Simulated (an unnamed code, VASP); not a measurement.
# Mo2N: VASP beside the unnamed code

Aim: how closely do two programs agree when they are given the same cell, functional and k mesh? The cell is taken from a series of runs on this material, whose earlier steps may have relaxed, scaled, displaced or heated it; both programs get it as it stands.

Method: plane waves, with VASP 6.6.1 beside it; PBE, in the unnamed code.

### 1. The structure

The cell holds 3 atoms: 1 N and 2 Mo. Cell: a = 2.717 Å, b = 2.780 Å, c = 28.600 Å, α = 90.0°, β = 90.0°, γ = 119.3°. Vacuum lies along c.

### 2. VASP: zone-centre phonons, PBE

Second derivatives magnify differences that forces hide, and they need a tight electronic threshold.

Lines of VASP's logs that name or quote its potential files are left out.

Input file INCAR:

```
SYSTEM = Mo2N
PREC = Accurate
ENCUT = 600
EDIFF = 1E-08
NELM = 120
ISMEAR = 1
SIGMA = 0.2
LREAL = .FALSE.
ALGO = Normal
GGA = PE
NBANDS = 22
LASPH = .TRUE.
LORBIT = 11
LWAVE = .FALSE.
LCHARG = .FALSE.
ISIF = 2
IBRION = 8
GGA_COMPAT = .FALSE.
NELMDL = -8
KPAR = 2
```

Input file POSCAR:

```
Mo2N
1.0
    2.7171110790      0.0000000000      0.0000000000
   -1.3585555395      2.4258631126      0.0000000000
    0.0000000000      0.0000000000     28.6000000000
N Mo
1 2
Direct
    0.0000000000      0.0000000000      0.3496503497
    0.3288244511      0.6576489022      0.3995350395
    0.6711755489      0.3423510978      0.2997656599
```

Input file KPOINTS:

```
Automatic mesh
0
Gamma
18 18 1
0 0 0
```

The projector-augmented-wave data sets are N and Mo_sv (PBE family, release 64).

Launch:

```
> mpirun -np 2 vasp_std
```

Numbers of over 12 decimals in the logs are rounded to 6 here.

The log of the run:

```text
[banner, memory and clock lines left out]
running    2 mpi-ranks, on    1 nodes
 distrk:  each k-point on    1 cores,    2 groups
 distr:  one band on    1 cores,    1 groups

 POSCAR found type information on POSCAR N Mo
 POSCAR found :  2 types and       3 ions
 LDA part: xc-table for (Slater+PW92), standard interpolation
 POSCAR, INCAR and KPOINTS ok, starting setup
 FFT: planning ... GRIDC
 FFT: planning ... GRID_SOFT
 FFT: planning ... GRID
 WAVECAR not read
 entering main loop
       N       E                     dE             d eps       ncg     rms          rms(c)
DAV:   1     0.317163572892E+03    0.31716E+03   -0.19804E+04  5292   0.135E+03
DAV:   2    -0.119916984186E+02   -0.32916E+03   -0.31756E+03  5072   0.363E+02
DAV:   3    -0.310165931840E+02   -0.19025E+02   -0.18095E+02  5086   0.780E+01
DAV:   4    -0.316836470179E+02   -0.66705E+00   -0.64234E+00  4982   0.131E+01
DAV:   5    -0.317027533167E+02   -0.19106E-01   -0.19050E-01  5042   0.188E+00
DAV:   6    -0.317033949761E+02   -0.64166E-03   -0.64150E-03  5288   0.279E-01
DAV:   7    -0.317034063356E+02   -0.11360E-04   -0.11359E-04  5114   0.345E-02
DAV:   8    -0.317034065513E+02   -0.21572E-06   -0.21573E-06  5224   0.470E-03    0.294E+01
DAV:   9    -0.285382385709E+02    0.31652E+01   -0.21619E+01  4718   0.317E+01    0.845E+00
DAV:  10    -0.281846964331E+02    0.35354E+00   -0.39844E+00  4632   0.129E+01    0.680E+00
DAV:  11    -0.280079351492E+02    0.17676E+00   -0.91268E-01  4668   0.703E+00    0.552E-01
DAV:  12    -0.280061686284E+02    0.17665E-02   -0.41089E-02  4532   0.166E+00    0.253E-01
DAV:  13    -0.280052810207E+02    0.88761E-03   -0.30684E-03  5178   0.424E-01    0.822E-02
DAV:  14    -0.280050516521E+02    0.22937E-03   -0.51303E-04  5024   0.161E-01    0.475E-02
[...]
DAV:  22    -0.280052295872E+02   -0.13694E-04   -0.77406E-07  3528   0.219E-03    0.429E-04
DAV:  23    -0.280052352570E+02   -0.56699E-05   -0.23040E-07  3812   0.157E-03    0.407E-04
DAV:  24    -0.280052379615E+02   -0.27045E-05   -0.90035E-08  3506   0.798E-04    0.119E-04
DAV:  25    -0.280052390310E+02   -0.10695E-05   -0.38663E-08  3118   0.425E-04    0.542E-05
DAV:  26    -0.280052391886E+02   -0.15759E-06   -0.34684E-09  2866   0.175E-04    0.286E-05
DAV:  27    -0.280052392285E+02   -0.39910E-07   -0.38219E-10  2536   0.857E-05    0.474E-06
DAV:  28    -0.280052392400E+02   -0.11472E-07   -0.48014E-11  2578   0.478E-05    0.451E-06
DAV:  29    -0.280052392442E+02   -0.42305E-08    0.17462E-10  2302   0.289E-05
   1 F= -.28005239E+02 E0= -.28004703E+02  d E =-.160974E-02
 Linear response reoptimize wavefunctions to high precision
DAV:   1    -0.280052392451E+02   -0.85811E-09    0.23604E-10  2464   0.164E-05
DAV:   2    -0.280052392451E+02    0.32742E-10    0.25562E-10  2158   0.648E-06
 Linear response DOF=           6
 Linear response progress:
  Degree of freedom:   1/  6
       N       E                     dE             d eps       ncg     rms          rms(c)
RMM:   1    -0.236991645588E+00   -0.23699E+00    0.30236E-02  8411   0.228E+00
RMM:   2    -0.223432375341E+00    0.13559E-01   -0.19148E-02  6353   0.575E-01    0.243E-01
RMM:   3    -0.224654151789E+00   -0.12218E-02   -0.28835E-03  6847   0.192E-01    0.129E-01
RMM:   4    -0.226218612451E+00   -0.15645E-02   -0.62792E-04  6604   0.122E-01    0.258E-02
RMM:   5    -0.226284856748E+00   -0.66244E-04   -0.57579E-05  7551   0.316E-02    0.641E-03
RMM:   6    -0.226240867117E+00    0.43990E-04   -0.49308E-06  7199   0.792E-03    0.186E-03
RMM:   7    -0.226238925174E+00    0.19419E-05   -0.67937E-07  7312   0.260E-03    0.463E-04
RMM:   8    -0.226244993911E+00   -0.60687E-05   -0.43917E-07  7661   0.886E-04    0.144E-04
RMM:   9    -0.226244971772E+00    0.22139E-07   -0.15873E-07  7445   0.219E-04    0.379E-05
RMM:  10    -0.226244804196E+00    0.16758E-06   -0.11600E-07  7716   0.725E-05    0.132E-05
RMM:  11    -0.226244751100E+00    0.53095E-07   -0.28185E-08  7470   0.272E-05    0.428E-06
RMM:  12    -0.226244741563E+00    0.95375E-08   -0.10503E-08  7245   0.924E-06    0.156E-06
 first order change of Fermi-energy   0.16399E-02
 force on displaced ion       1 direction 1 :  -4.459   0.000   0.000
 Linear response progress:
  Degree of freedom:   2/  6
       N       E                     dE             d eps       ncg     rms          rms(c)
[...]
RMM:   7    -0.226871641498E+00    0.30308E-04   -0.28863E-06  7366   0.761E-03    0.139E-03
RMM:   8    -0.226875128804E+00   -0.34873E-05   -0.21637E-07  6801   0.220E-03    0.410E-04
RMM:   9    -0.226875796192E+00   -0.66739E-06    0.11630E-07  7697   0.738E-04    0.217E-04
RMM:  10    -0.226876738315E+00   -0.94212E-06   -0.69126E-08  6990   0.250E-04    0.463E-05
RMM:  11    -0.226876935858E+00   -0.19754E-06    0.24901E-08  7756   0.918E-05    0.223E-05
RMM:  12    -0.226876991324E+00   -0.55466E-07    0.97361E-09  6957   0.344E-05    0.698E-06
RMM:  13    -0.226876979611E+00    0.11713E-07    0.48919E-09  7350   0.169E-05    0.255E-06
RMM:  14    -0.226876974501E+00    0.51101E-08   -0.12586E-09  6967   0.731E-06    0.145E-06
 first order change of Fermi-energy  -0.72019E-02
 force on displaced ion       1 direction 2 :  -0.000  -4.379  -0.050
 Linear response progress:
  Degree of freedom:   3/  6
[...]
RMM:   5    -0.520765170426E+00    0.25983E-03   -0.34508E-04 16342   0.812E-02    0.286E-02
RMM:   6    -0.520765850665E+00   -0.68024E-06   -0.10350E-04 14514   0.376E-02    0.945E-03
RMM:   7    -0.520879637276E+00   -0.11379E-03   -0.31265E-05 14217   0.196E-02    0.306E-03
RMM:   8    -0.520981340178E+00   -0.10170E-03   -0.38704E-05 14154   0.117E-02    0.121E-03
RMM:   9    -0.520971475749E+00    0.98644E-05   -0.42933E-05 14645   0.528E-03    0.228E-04
RMM:  10    -0.520972868307E+00   -0.13926E-05   -0.35480E-05 16481   0.274E-03    0.144E-04
RMM:  11    -0.520974146349E+00   -0.12780E-05   -0.24626E-05 15448   0.166E-03    0.673E-05
RMM:  12    -0.520974085277E+00    0.61072E-07   -0.16080E-05 15922   0.105E-03    0.387E-05
RMM:  13    -0.520974652115E+00   -0.56684E-06   -0.10272E-05 15942   0.672E-04    0.407E-05
RMM:  14    -0.520975014452E+00   -0.36234E-06   -0.65243E-06 15616   0.444E-04    0.415E-05
[...]
RMM:  18    -0.520975923737E+00   -0.19989E-05   -0.12980E-06 16491   0.226E-04    0.281E-05
RMM:  19    -0.520976572894E+00   -0.64916E-06   -0.63736E-07 15512   0.112E-04    0.311E-06
RMM:  20    -0.520976460447E+00    0.11245E-06   -0.28990E-07 15280   0.542E-05    0.441E-06
RMM:  21    -0.520976585571E+00   -0.12512E-06   -0.23790E-07 15649   0.388E-05    0.209E-06
RMM:  22    -0.520976522805E+00    0.62766E-07   -0.14036E-07 13963   0.236E-05    0.188E-06
RMM:  23    -0.520976543911E+00   -0.21105E-07   -0.10739E-07 14982   0.149E-05    0.103E-06
RMM:  24    -0.520976596344E+00   -0.52434E-07   -0.75118E-08 14804   0.130E-05    0.143E-06
RMM:  25    -0.520976598516E+00   -0.21716E-08   -0.47499E-08 12738   0.749E-06    0.122E-06
 first order change of Fermi-energy  -0.15794E-02
 force on displaced ion       2 direction 1 :  -3.995   0.017  -0.005
 Linear response progress:
  Degree of freedom:   5/  6
       N       E                     dE             d eps       ncg     rms          rms(c)
RMM:   1    -0.731599784705E+00   -0.73160E+00    0.36825E+00  4200   0.205E+01
RMM:   2    -0.531834023574E+00    0.19977E+00   -0.29948E-01  5828   0.377E+00    0.200E-01
RMM:   3    -0.529850774801E+00    0.19832E-02   -0.12068E-02  7809   0.628E-01    0.110E-01
RMM:   4    -0.528397610402E+00    0.14532E-02   -0.20472E-03  8496   0.233E-01    0.712E-02
RMM:   5    -0.528305183469E+00    0.92427E-04   -0.50966E-04  7909   0.101E-01    0.641E-02
RMM:   6    -0.528077067273E+00    0.22812E-03   -0.12622E-04  7668   0.537E-02    0.586E-03
RMM:   7    -0.528173861914E+00   -0.96795E-04   -0.33294E-05  8570   0.223E-02    0.302E-03
RMM:   8    -0.528212446424E+00   -0.38585E-04    0.23466E-06  8220   0.794E-03    0.193E-03
RMM:   9    -0.528257578049E+00   -0.45132E-04   -0.15356E-06  7716   0.516E-03    0.452E-04
RMM:  10    -0.528251603096E+00    0.59750E-05    0.18516E-06  7952   0.262E-03    0.185E-04
RMM:  11    -0.528254440300E+00   -0.28372E-05    0.13673E-06  9013   0.146E-03    0.102E-04
RMM:  12    -0.528255357655E+00   -0.91735E-06    0.13404E-06  8322   0.850E-04    0.522E-05
RMM:  13    -0.528255601878E+00   -0.24422E-06    0.10433E-06  8468   0.553E-04    0.239E-05
RMM:  14    -0.528255990113E+00   -0.38824E-06    0.10520E-06  9142   0.351E-04    0.164E-05
RMM:  15    -0.528256248865E+00   -0.25875E-06    0.85453E-07  8372   0.232E-04    0.104E-05
RMM:  16    -0.528256536795E+00   -0.28793E-06    0.81784E-07  8043   0.166E-04    0.534E-06
RMM:  17    -0.528256487867E+00    0.48928E-07    0.46947E-07  8509   0.104E-04    0.675E-06
RMM:  18    -0.528256713933E+00   -0.22607E-06    0.25096E-07  7498   0.856E-05    0.465E-06
RMM:  19    -0.528256646253E+00    0.67681E-07    0.24346E-07  7533   0.519E-05    0.212E-06
RMM:  20    -0.528256670860E+00   -0.24608E-07    0.19157E-07  8291   0.363E-05    0.984E-07
RMM:  21    -0.528256690935E+00   -0.20075E-07    0.13226E-07  8155   0.249E-05    0.586E-07
RMM:  22    -0.528256690782E+00    0.15268E-09    0.74284E-08  6800   0.169E-05    0.758E-07
 first order change of Fermi-energy   0.10554E+00
 force on displaced ion       2 direction 2 :   0.000  -3.311   0.254
 Linear response progress:
  Degree of freedom:   6/  6
       N       E                     dE             d eps       ncg     rms          rms(c)
RMM:   1    -0.104082612975E+01   -0.10408E+01    0.35383E+00  4285   0.205E+01
RMM:   2    -0.835666720641E+00    0.20516E+00   -0.32551E-01  5942   0.370E+00    0.557E-01
RMM:   3    -0.836668450294E+00   -0.10017E-02   -0.90095E-03  7539   0.532E-01    0.352E-01
RMM:   4    -0.848730043671E+00   -0.12062E-01   -0.11991E-02  7470   0.459E-01    0.633E-01
RMM:   5    -0.835848079277E+00    0.12882E-01   -0.42005E-03  6507   0.321E-01    0.269E-02
RMM:   6    -0.835825693027E+00    0.22386E-04   -0.39639E-04  7914   0.805E-02    0.100E-02
RMM:   7    -0.835838830416E+00   -0.13137E-04   -0.36850E-05  7985   0.261E-02    0.617E-03
RMM:   8    -0.835858083809E+00   -0.19253E-04   -0.56192E-06  8000   0.120E-02    0.277E-03
RMM:   9    -0.835862960257E+00   -0.48764E-05    0.17143E-06  8825   0.624E-03    0.107E-03
RMM:  10    -0.835860980714E+00    0.19795E-05    0.31298E-06  7856   0.293E-03    0.265E-04
RMM:  11    -0.835859553847E+00    0.14269E-05    0.18840E-06  8158   0.165E-03    0.130E-04
RMM:  12    -0.835859966529E+00   -0.41268E-06    0.77571E-07  7700   0.107E-03    0.907E-05
RMM:  13    -0.835860507364E+00   -0.54083E-06    0.38659E-07  8512   0.717E-04    0.446E-05
RMM:  14    -0.835860707583E+00   -0.20022E-06    0.10243E-07  8153   0.446E-04    0.297E-05
RMM:  15    -0.835861196223E+00   -0.48864E-06    0.23690E-08  7788   0.330E-04    0.124E-05
RMM:  16    -0.835861259030E+00   -0.62806E-07    0.76295E-08  8747   0.194E-04    0.887E-06
RMM:  17    -0.835861416866E+00   -0.15784E-06    0.24445E-08  8104   0.149E-04    0.712E-06
RMM:  18    -0.835861507387E+00   -0.90521E-07    0.13247E-08  7910   0.113E-04    0.515E-06
RMM:  19    -0.835861570879E+00   -0.63492E-07   -0.38811E-08  7700   0.873E-05    0.252E-06
RMM:  20    -0.835861607837E+00   -0.36958E-07   -0.64234E-09  8129   0.493E-05    0.189E-06
RMM:  21    -0.835861635929E+00   -0.28092E-07   -0.73536E-09  8148   0.321E-05    0.147E-06
RMM:  22    -0.835861660351E+00   -0.24422E-07   -0.84909E-09  7878   0.233E-05    0.737E-07
RMM:  23    -0.835861665355E+00   -0.50039E-08   -0.14360E-08  7863   0.149E-05    0.571E-07
 first order change of Fermi-energy  -0.27245E+00
 force on displaced ion       2 direction 3 :   0.000   0.286 -10.732
 Linear response finished
```

Parts of OUTCAR (step 2):

```text
ion  position               nearest neighbor table
   1  0.000  0.000  0.350-   2 2.14   3 2.14   3 2.14   2 2.14   3 2.14   2 2.14
   2  0.329  0.658  0.400-   1 2.14   1 2.14   1 2.14   3 3.25   3 3.25   3 3.30
   3  0.671  0.342  0.300-   1 2.14   1 2.14   1 2.14   2 3.25   2 3.25   2 3.30

  LATTYP: Found a base centered orthorhombic cell.
 ALAT       =     2.7171110790
 B/A-ratio  =     1.7856193892
 C/A-ratio  =    10.5258854601

 Subroutine GETGRP returns: Found  4 space group operations
 (whereof  2 operations were pure point group operations)

The static configuration has the point symmetry C_1h.
 The point group associated with its full space group is C_2h.

 Found     91 irreducible k-points:

   k-points           NKPTS =     91   k-points in BZ     NKDIM =     91   number of bands    NBANDS=     22

   dimension x,y,z NGX =    24 NGY =   24 NGZ =  240
   dimension x,y,z NGXF=    48 NGYF=   48 NGZF=  480

   ENCUT  =  600.0 eV  44.10 Ry    6.64 a.u.   5.43  5.55 57.12*2*pi/ulx,y,z

   NELECT =      33.0000    total number of electrons

 k-points in reciprocal lattice and weights: Automatic mesh
   0.00000000  0.00000000  0.00000000       0.003
   0.05555556 -0.00000000  0.00000000       0.012
   0.11111111 -0.00000000  0.00000000       0.012
   0.16666667 -0.00000000  0.00000000       0.012
   0.22222222 -0.00000000  0.00000000       0.012
   0.27777778  0.00000000  0.00000000       0.012
   0.33333333 -0.00000000  0.00000000       0.012
   0.38888889 -0.00000000  0.00000000       0.012
   0.44444444 -0.00000000  0.00000000       0.012
[...]
0.11111111  0.44444444  0.00000000       0.006
   0.00000000  0.50000000  0.00000000       0.003

 average (electrostatic) potential at core
       1 -72.0308       2 -83.7436       3 -83.7436

  Total        2.3436828      0.7517268      0.0630326      0.0000000     -0.0019307      0.0000000
  in kB       19.9190997      6.3889704      0.5357179      0.0000000     -0.0164090      0.0000000
  external PRESSURE =       8.9479293 kB  Pullay stress =       0.0000000 kB

  energy-cutoff  :      600.00
  volume of cell :      188.51
      direct lattice vectors                 reciprocal lattice vectors
     2.717111079  0.000000000  0.000000000     0.368037953  0.206112207  0.000000000
    -1.358555539  2.425863113  0.000000000     0.000000000  0.412224414  0.000000000
     0.000000000  0.000000000 28.600000000     0.000000000  0.000000000  0.034965035

 POSITION                                       TOTAL-FORCE (eV/Angst)
 -----------------------------------------------------------------------------------
      0.00000      0.00000     10.00000         0.000000      0.000000      0.000000
     -0.00000      1.59537     11.42670         0.000000     -0.000709      0.044129
      1.35856      0.83050      8.57330         0.000000      0.000709     -0.044129
 -----------------------------------------------------------------------------------
    total drift:                                0.000000     -0.000001     -0.000046

 Eigenvectors and eigenvalues of the dynamical matrix
 ----------------------------------------------------

   1 f  =   17.117512 THz   107.552501 2PiTHz  570.978744 cm-1    70.792310 meV
             X         Y         Z           dx          dy          dz
      0.000000  0.000000 10.000000    -0.000000    0.004256    0.965326
     -0.000000  1.595366 11.426702    -0.000000   -0.001027   -0.184562
      1.358556  0.830497  8.573298     0.000000   -0.001027   -0.184562

   2 f  =    9.138744 THz    57.420422 2PiTHz  304.835688 cm-1    37.794791 meV
             X         Y         Z           dx          dy          dz
      0.000000  0.000000 10.000000     0.965398    0.000000    0.000000
     -0.000000  1.595366 11.426702    -0.184401   -0.000000   -0.000000
      1.358556  0.830497  8.573298    -0.184401   -0.000000    0.000000

   3 f  =    9.053229 THz    56.883117 2PiTHz  301.983223 cm-1    37.441131 meV
             X         Y         Z           dx          dy          dz
      0.000000  0.000000 10.000000    -0.000000    0.965737   -0.004105
     -0.000000  1.595366 11.426702     0.000000   -0.183482    0.001422
      1.358556  0.830497  8.573298     0.000000   -0.183482    0.001422

   4 f  =    5.899555 THz    37.068000 2PiTHz  196.787989 cm-1    24.398590 meV
             X         Y         Z           dx          dy          dz
      0.000000  0.000000 10.000000     0.000000    0.000000    0.000000
     -0.000000  1.595366 11.426702    -0.000000    0.043456   -0.705770
      1.358556  0.830497  8.573298     0.000000   -0.043456    0.705770

   5 f  =    3.830901 THz    24.070263 2PiTHz  127.785112 cm-1    15.843328 meV
             X         Y         Z           dx          dy          dz
      0.000000  0.000000 10.000000    -0.000000   -0.000000    0.000000
     -0.000000  1.595366 11.426702     0.707107   -0.000000   -0.000000
      1.358556  0.830497  8.573298    -0.707107    0.000000    0.000000

   6 f  =    3.355727 THz    21.084657 2PiTHz  111.935016 cm-1    13.878167 meV
             X         Y         Z           dx          dy          dz
      0.000000  0.000000 10.000000     0.000000    0.000000   -0.000000
     -0.000000  1.595366 11.426702     0.000000    0.705770    0.043456
      1.358556  0.830497  8.573298    -0.000000   -0.705770   -0.043456

   7 f/i=    0.000040 THz     0.000252 2PiTHz    0.001337 cm-1     0.000166 meV
             X         Y         Z           dx          dy          dz
      0.000000  0.000000 10.000000     0.260782    0.000000   -0.000000
     -0.000000  1.595366 11.426702     0.682639    0.000000   -0.000000
      1.358556  0.830497  8.573298     0.682639    0.000000   -0.000000

   8 f/i=    0.000701 THz     0.004406 2PiTHz    0.023388 cm-1     0.002900 meV
             X         Y         Z           dx          dy          dz
      0.000000  0.000000 10.000000     0.000000   -0.146425    0.215805
     -0.000000  1.595366 11.426702     0.000000   -0.383383    0.564811
      1.358556  0.830497  8.573298     0.000000   -0.383383    0.564811

   9 f/i=    0.015842 THz     0.099537 2PiTHz    0.528426 cm-1     0.065516 meV
             X         Y         Z           dx          dy          dz
      0.000000  0.000000 10.000000    -0.000000    0.214228    0.146827
     -0.000000  1.595366 11.426702    -0.000000    0.565112    0.383305
      1.358556  0.830497  8.573298    -0.000000    0.565112    0.383305

 ELASTIC MODULI CONTR FROM IONIC RELAXATION (kBar)
 Direction    XX          YY          ZZ          XY          YZ          ZX
 --------------------------------------------------------------------------------
 XX        -282.4409   -254.6144   -335.5025      0.0000     61.4956     -0.0000
 YY        -254.6144   -487.3468   -438.2093     -0.0000    -46.9916      0.0000
 ZZ        -335.5025   -438.2093   -470.0214     -0.0000     19.1120      0.0000
 XY           0.0000     -0.0000     -0.0000    -15.9571     -0.0000     48.0725
 YZ          61.4956    -46.9916     19.1120     -0.0000    -54.0834      0.0000
 ZX          -0.0000      0.0000      0.0000     48.0725      0.0000   -144.8233
 --------------------------------------------------------------------------------
```

(Part 1 of 2 ends here.)

[Lines on the potential files, build, host, timing and source positions are cut from VASP's logs without a mark.]

[Logs are printed without paths, hosts, clocks, repeated set-up lines and the standing remarks that a program may print on its own settings, such as how far it seeks lower states.]

[Hosts, paths, dates, database ids (printed as entryN), source tags and the programs' standing remarks are cut or masked in the printed files.]

[VASP runs that did not converge can be left out without a line of their own.]
